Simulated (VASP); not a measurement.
These are PBE GGA, VASP's PBE PAW potentials (set 64) (plane waves; VASP 6.6.1) values and carry that method's errors.

A VASP calculation is set up with these files.

File POSCAR:
```
K
5.280
 -0.5000000000   0.5000000000   0.5000000000
  0.5000000000  -0.5000000000   0.5000000000
  0.5000000000   0.5000000000  -0.5000000000
K
1
direct
  0.0000000000   0.0000000000   0.0000000000
```

INCAR:
```
SYSTEM = K
PREC = Accurate; ENCUT = 400; LREAL = .FALSE.
LASPH = .TRUE.
EDIFF = 1E-6; NELM = 100; ALGO = Normal
ISMEAR = 1; SIGMA = 0.1
GGA = PE
ISIF = 2
LWAVE = .FALSE.; LCHARG = .FALSE.
```

### KPOINTS
```
K-points
0
G
  8 8 8
0 0 0
```

POTCAR, in this order: K_sv (PBE.64 set). Program: vasp_std.

What VASP printed:

**OSZICAR**
```
       N       E                     dE             d eps       ncg     rms          rms(c)
DAV:   1     0.374537800473E+02    0.37454E+02   -0.32846E+03   464   0.709E+02
DAV:   2     0.112523808644E+00   -0.37341E+02   -0.37149E+02   480   0.196E+02
DAV:   3    -0.101952278237E+01   -0.11320E+01   -0.11279E+01   768   0.295E+01
DAV:   4    -0.103962275894E+01   -0.20100E-01   -0.19941E-01   736   0.299E+00
DAV:   5    -0.103972879999E+01   -0.10604E-03   -0.10604E-03   800   0.161E-01    0.203E+00
DAV:   6    -0.103980796625E+01   -0.79166E-04   -0.13525E-03   768   0.272E-01    0.126E+00
DAV:   7    -0.104014055034E+01   -0.33258E-03   -0.28932E-03   736   0.387E-01    0.571E-02
DAV:   8    -0.104019830914E+01   -0.57759E-04   -0.12726E-04   648   0.157E-01    0.159E-02
DAV:   9    -0.104020883933E+01   -0.10530E-04   -0.15911E-05   744   0.305E-02    0.578E-03
DAV:  10    -0.104020881748E+01    0.21852E-07   -0.11003E-06   648   0.900E-03
   1 F= -.10402088E+01 E0= -.10400093E+01  d E =-.598409E-03
```

### OUTCAR
```
------------------------ aborting loop because EDIFF is reached ----------------------------------------
  FORCE on cell =-STRESS in cart. coord.  units (eV):
  Direction    XX          YY          ZZ          XY          YZ          ZX
  --------------------------------------------------------------------------------------
  Total        0.0058477      0.0058477      0.0058477     -0.0000000      0.0000000     -0.0000000
  in kB        0.1272996      0.1272996      0.1272996     -0.0000000      0.0000000     -0.0000000
  external PRESSURE =       0.1272996 kB  Pullay stress =       0.0000000 kB
  volume of cell :       73.60
      direct lattice vectors                 reciprocal lattice vectors
    -2.640000000  2.640000000  2.640000000     0.000000000  0.189393939  0.189393939
     2.640000000 -2.640000000  2.640000000     0.189393939  0.000000000  0.189393939
     2.640000000  2.640000000 -2.640000000     0.189393939  0.189393939  0.000000000
 POSITION                                       TOTAL-FORCE (eV/Angst)
 -----------------------------------------------------------------------------------
      0.00000      0.00000      0.00000         0.000000      0.000000      0.000000
 -----------------------------------------------------------------------------------
    total drift:                               -0.000000     -0.000000      0.000000
  FREE ENERGIE OF THE ION-ELECTRON SYSTEM (eV)
  ---------------------------------------------------
  free  energy   TOTEN  =        -1.0402088175 eV

  energy  without entropy=       -1.0396104082  energy(sigma->0) =       -1.04000935
```
(Selected blocks of OUTCAR.)

OUTCAR:
```
 val. band max:       -0.1536460384   @ k =   0.2500   0.2500   0.0000

 cond. band min:      -0.0067709047   @ k =   0.3750   0.1250   0.0000


 Fermi energy:        -0.0638161310

 k-point     1 :       0.0000    0.0000    0.0000
  band No.  band energies     occupation
      1     -32.2539      2.00000
      2     -15.7029      2.00000
      3     -15.7029      2.00000
      4     -15.7029      2.00000
      5      -2.2765      2.00000
      6       4.1721      0.00000
      7       4.1721      0.00000
      8       4.1721      0.00000

 k-point     2 :       0.1250    0.0000    0.0000
  band No.  band energies     occupation
      1     -32.2532      2.00000
      2     -15.7129      2.00000
      3     -15.7063      2.00000
      4     -15.7029      2.00000
      5      -2.0830      2.00000
      6       3.8371      0.00000
      7       3.9368      0.00000
      8       4.3263      0.00000

 k-point     3 :       0.2500    0.0000    0.0000
  band No.  band energies     occupation
      1     -32.2518      2.00000
      2     -15.7369      2.00000
      3     -15.7143      2.00000
      4     -15.7029      2.00000
      5      -1.5220      2.00000
      6       2.8145      0.00000
      7       3.5000      0.00000
      8       4.7794      0.00000

 k-point     4 :       0.3750    0.0000    0.0000
  band No.  band energies     occupation
      1     -32.2503      2.00000
      2     -15.7605      2.00000
      3     -15.7224      2.00000
      4     -15.7028      2.00000
      5      -0.6514      2.00000
      6       1.6388     -0.00000
      7       3.1644      0.00000
      8       4.8762      0.00000

 k-point     5 :       0.5000    0.0000    0.0000
  band No.  band energies     occupation
      1     -32.2497      2.00000
      2     -15.7702      2.00000
      3     -15.7257      2.00000
      4     -15.7028      2.00000
      5       0.3253     -0.00000
      6       0.5671     -0.00000
      7       3.0438      0.00000
...
```

The compound is K in the bcc structure. The cell was not relaxed at this level.
